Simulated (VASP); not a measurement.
Highest phonon frequency on the path of GaN (zinc blende) against the volume, from finite displacements in a 3×3×3 supercell. Level of theory: PBE GGA, VASP's PBE PAW potentials (set 64) (plane waves; VASP 6.6.1). The long-range dipole term is left out, so there is no LO-TO splitting near Γ. The supercell is small, so branches between its commensurate points are interpolated roughly. Fit ln ω as a straight line in ln V.

```tsv
V (Å³/atom)	ln(ω/cm⁻¹)
11.776	6.5395
12.011	6.5154
12.482	6.4688
```

Q: Fit the rows as the text says and predict the value at 11.54.

A: The slope is -1.21, a Grüneisen parameter of 1.21 for this mode. The line misses the rows by up to 0.0001 and gives 6.5640 at 11.54. The run gave 6.5643, +0.0003 from the line.

Runs of the series that failed, ran out of time, didn't relax or are held back are left out.

The compound is GaN in the zinc blende structure, a metastable form; wurtzite is the usual one.
